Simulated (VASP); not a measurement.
# MnPbO3 (Pm-3m) in VASP: single point with r2SCAN+U

Aim: the single point of MnPbO3 with r2SCAN+U.

All numbers are computed with VASP 6.6.1; they aren't measurements. Logs are shortened: lines on timing, memory, paths and dates and some standing lists are left out, and cuts for length are marked.

## Step 1: The cell of the first run

The structure is cubic, space group Pm-3m (No. 221). The conventional cell has a = 3.763 Å, b = 3.763 Å, c = 3.763 Å, α = 90.00°, β = 90.00°, γ = 90.00°. Within 2.5 Å of Mn (site symmetry m-3m) lie 6 O at 1.88 Å. Within 2.5 Å of O (site symmetry 4/mmm) lie 2 Mn at 1.88 Å. Pb (site symmetry m-3m) has 12 O at 2.66 Å and 8 Mn at 3.26 Å within 3.5 Å.

## Step 2: Single point, r2SCAN+U, collinear spin, ferromagnetic start

POSCAR reads:

```
MnPbO3
1.0
    3.7629441400      0.0000000000      0.0000000000
    0.0000000000      3.7629441400      0.0000000000
    0.0000000000      0.0000000000      3.7629441400
Mn O Pb
1 3 1
Direct
    0.0000000000      0.0000000000      0.0000000000
    0.5000000000      0.0000000000      0.0000000000
    0.0000000000      0.5000000000      0.0000000000
    0.0000000000      0.0000000000      0.5000000000
    0.5000000000      0.5000000000      0.5000000000
```

INCAR.step1 reads:

```
ALGO = Normal
EDIFF = 1E-5
ENCUT = 660
GGA = PE
GGA_COMPAT = F
ISMEAR = -1
ISPIN = 2
LASPH = T
LCHARG = F
LDAU = T
LDAUJ = 0 0 0
LDAUL = 2 -1 -1
LDAUTYPE = 2
LDAUU = 2.21 0 0
LMAXMIX = 4
LREAL = F
LWAVE = T
MAGMOM = 3 0 0 0 0
NBANDS = 36
NELM = 200
PREC = Accurate
SIGMA = 0.0749
```

INCAR.step2 reads:

```
ALGO = Normal
EDIFF = 1E-6
ENCUT = 660
GGA_COMPAT = F
ISIF = 2
ISMEAR = -1
ISPIN = 2
ISTART = 1
LASPH = T
LCHARG = F
LDAU = T
LDAUJ = 0 0 0
LDAUL = 2 -1 -1
LDAUPRINT = 1
LDAUTYPE = 2
LDAUU = 2.21 0 0
LMAXMIX = 4
LMIXTAU = T
LORBIT = 11
LREAL = F
LWAVE = F
MAGMOM = 3 0 0 0 0
METAGGA = R2SCAN
NBANDS = 36
NELM = 200
PREC = Accurate
SIGMA = 0.0749
```

KPOINTS reads:

```
k-points
0
Gamma
  6 6 6
```

Potentials or basis: VASP PAW PBE potentials, release 64 (Mn_sv, O, Pb_d).

On the command line:

```console
$ cat potpaw_PBE.64/Mn_sv/POTCAR potpaw_PBE.64/O/POTCAR potpaw_PBE.64/Pb_d/POTCAR > POTCAR
$ cp INCAR.step1 INCAR
$ mpirun -np 1 vasp_std > vasp.out
$ cp INCAR.step2 INCAR
$ mpirun -np 1 vasp_std > vasp.out
```

OUTCAR:

```text
EDIFF = 1E-6
   ENCUT = 660
   ISIF = 2
   ISMEAR = -1
   ISPIN = 2
   ISTART = 1
   LASPH = T
   LORBIT = 11
   LREAL = F
   METAGGA = R2SCAN
   NELM = 200
   PREC = Accurate

 ion  position               nearest neighbor table
   1  0.000  0.000  0.000-   2 1.88   3 1.88   4 1.88   4 1.88   3 1.88   2 1.88   5 3.26   5 3.26
                             5 3.26   5 3.26   5 3.26   5 3.26   5 3.26   5 3.26
   2  0.500  0.000  0.000-   1 1.88   1 1.88   5 2.66   5 2.66   5 2.66   5 2.66
   3  0.000  0.500  0.000-   1 1.88   1 1.88   5 2.66   5 2.66   5 2.66   5 2.66
   4  0.000  0.000  0.500-   1 1.88   1 1.88   5 2.66   5 2.66   5 2.66   5 2.66
   5  0.500  0.500  0.500-   2 2.66   3 2.66   4 2.66   2 2.66   3 2.66   2 2.66   4 2.66   2 2.66
                             3 2.66   4 2.66   3 2.66   4 2.66   1 3.26   1 3.26   1 3.26   1 3.26

  LATTYP: Found a simple cubic cell.
 ALAT       =     3.7629441400

  Lattice vectors:

 A1 = (   3.7629441400,   0.0000000000,   0.0000000000)
 A2 = (   0.0000000000,   3.7629441400,   0.0000000000)
 A3 = (   0.0000000000,   0.0000000000,   3.7629441400)

Analysis of symmetry for initial positions (statically):
=====================================================================
 Subroutine PRICEL returns:
 Original cell was already a primitive cell.

 Routine SETGRP: Setting up the symmetry group for a
 simple cubic supercell.

 Subroutine GETGRP returns: Found 48 space group operations
 (whereof 48 operations were pure point group operations)
 out of a pool of 48 trial point group operations.

The static configuration has the point symmetry O_h .

Analysis of symmetry for dynamics (positions and initial velocities):
=====================================================================
 Subroutine PRICEL returns:
 Original cell was already a primitive cell.

 Routine SETGRP: Setting up the symmetry group for a
 simple cubic supercell.

 Subroutine GETGRP returns: Found 48 space group operations
 (whereof 48 operations were pure point group operations)
 out of a pool of 48 trial point group operations.

The dynamic configuration has the point symmetry O_h .

Analysis of structural, dynamic, and magnetic symmetry:
=====================================================================
 Subroutine PRICEL returns:
 Original cell was already a primitive cell.

 Routine SETGRP: Setting up the symmetry group for a
 simple cubic supercell.

 Subroutine GETGRP returns: Found 48 space group operations
 (whereof 48 operations were pure point group operations)
 out of a pool of 48 trial point group operations.
[... 175 lines left out ...]
  o =  0.9280  v =  0.0000  1.0000  0.0000  0.0033  0.0000  0.0000  0.0000  0.0000  0.0000  0.0000      0.0000  0.0000  0.0000  0.0000  0.0000  0.0000  0.0000  0.0000  0.0000  0.0000

 number of electron      47.0000039 magnetization       3.0403310

 Free energy of the ion-electron system (eV)
  ---------------------------------------------------
  ext. energy  EPLUGINS =         0.00000000
  ---------------------------------------------------
  free energy    TOTEN  =       -95.73183840 eV

  energy without entropy =      -95.70791254  energy(sigma->0) =      -95.71987547

 E-fermi :   8.2234     XC(G=0): -13.1068

 val. band max:        8.1925650770   @ k =   0.5000   0.1667   0.1667
 cond. band min:       8.2915545073   @ k =   0.3333   0.1667   0.0000
 fundamental gap:      0.0989894303
 Fermi energy:         8.2233634108

 spin component 1

 k-point     1 :       0.0000    0.0000    0.0000
  band No.  band energies     occupation
      1     -77.4172      1.00000
      2     -44.8589      1.00000
      3     -44.8589      1.00000
      4     -44.8588      1.00000
      5     -12.3289      1.00000
      6     -10.5290      1.00000
[... 749 lines left out ...]
     34      25.4186      0.00000
     35      28.9312      0.00000
 Fermi energy:         8.2233634108

 spin component 2

 k-point     1 :       0.0000    0.0000    0.0000
  band No.  band energies     occupation
      1     -72.9186      1.00000
      2     -40.3847      1.00000
      3     -40.3847      1.00000
      4     -40.3846      1.00000
      5     -12.3477      1.00000
      6     -10.5286      1.00000
[... 749 lines left out ...]
     34      25.7500      0.00000
     35      29.0226      0.00000
 [bands above 35 left out]

------------------------ aborting loop because EDIFF is reached ----------------------------------------

  FORCE on cell =-STRESS in cart. coord.  units (eV):
  Direction    XX          YY          ZZ          XY          YZ          ZX
  --------------------------------------------------------------------------------------
  -------------------------------------------------------------------------------------
  Total        4.9144512      4.9144512      4.9144512     -0.0000000      0.0000000     -0.0000000
  in kB      147.7754516    147.7754516    147.7754516     -0.0000000      0.0000000     -0.0000000
  external PRESSURE =     147.7754516 kB  Pullay stress =       0.0000000 kB

 VOLUME and BASIS-vectors are now :
 -----------------------------------------------------------------------------
  energy-cutoff  :      660.00
  volume of cell :       53.28
      direct lattice vectors                 reciprocal lattice vectors
     3.762944140  0.000000000  0.000000000     0.265749361  0.000000000  0.000000000
     0.000000000  3.762944140  0.000000000     0.000000000  0.265749361  0.000000000
     0.000000000  0.000000000  3.762944140     0.000000000  0.000000000  0.265749361

 POSITION                                       TOTAL-FORCE (eV/Angst)
 -----------------------------------------------------------------------------------
      0.00000      0.00000      0.00000         0.000000      0.000000      0.000000
      1.88147      0.00000      0.00000         0.000000      0.000000      0.000000
      0.00000      1.88147      0.00000         0.000000      0.000000      0.000000
      0.00000      0.00000      1.88147         0.000000      0.000000      0.000000
      1.88147      1.88147      1.88147         0.000000      0.000000      0.000000
 -----------------------------------------------------------------------------------
    total drift:                                0.000000      0.000000     -0.000000

  FREE ENERGIE OF THE ION-ELECTRON SYSTEM (eV)
  ---------------------------------------------------
  free  energy   TOTEN  =       -95.7318383958 eV

  energy  without entropy=      -95.7079125382  energy(sigma->0) =      -95.71987547

 total charge

# of ion       s       p       d       tot
------------------------------------------
    1        2.194   6.117   4.422  12.733
    2        1.575   3.504   0.000   5.079
    3        1.575   3.504   0.000   5.079
    4        1.575   3.504   0.000   5.079
    5        1.512   0.386   9.883  11.780
--------------------------------------------------
tot          8.432  17.014  14.305  39.751

 magnetization (x)

# of ion       s       p       d       tot
------------------------------------------
    1        0.012   0.009   3.017   3.038
    2        0.002  -0.035   0.000  -0.032
    3        0.002  -0.035   0.000  -0.032
    4        0.002  -0.035   0.000  -0.032
    5       -0.043   0.015   0.000  -0.028
--------------------------------------------------
tot         -0.024  -0.080   3.017   2.913
```

OUTCAR.step1:

```text
EDIFF = 1E-5
   ENCUT = 660
   GGA = PE
   ISMEAR = -1
   ISPIN = 2
[... 1771 lines left out ...]
      1.88147      0.00000      0.00000         0.000000      0.000000      0.000000
      0.00000      1.88147      0.00000         0.000000      0.000000      0.000000
      0.00000      0.00000      1.88147         0.000000      0.000000      0.000000
      1.88147      1.88147      1.88147         0.000000      0.000000      0.000000
 -----------------------------------------------------------------------------------
    total drift:                                0.000000      0.000000     -0.000000

  FREE ENERGIE OF THE ION-ELECTRON SYSTEM (eV)
  ---------------------------------------------------
  free  energy   TOTEN  =       -32.6398882647 eV

  energy  without entropy=      -32.6145477515  energy(sigma->0) =      -32.62721801
```

It took 4.7 min on 1 thread of Intel Xeon Platinum 8488C (Sapphire Rapids), shared host; peak memory 0.27 GiB.

What came out:

```
Free energy                                           : -95.7318 eV
Pressure                                              : 14.8 GPa
Net moment                                            : 3.04 μB per cell
Site moments                                          : Mn +3.04; O -0.03; Pb -0.03 μB
Valence electrons inside the program's atomic spheres : Mn 12.73; O 5.08; Pb 11.78
```

Eigenvalues of the final occupation matrices:
| site | spin | trace | eigenvalues |
| --- | --- | --- | --- |
| site 1 d | 1 | 3.74 | 0.48 0.48 0.93 0.93 0.93 |
| site 1 d | 2 | 0.71 | 0.09 0.09 0.09 0.22 0.22 |

Caveat: the cell stands under pressure; the PAW data sets were made with another functional, which shifts forces and pressure a little; spin-orbit coupling is left out, which moves the levels of the heavy elements; a cell with one magnetic atom can't hold antiferromagnetic order, which such compounds often take.
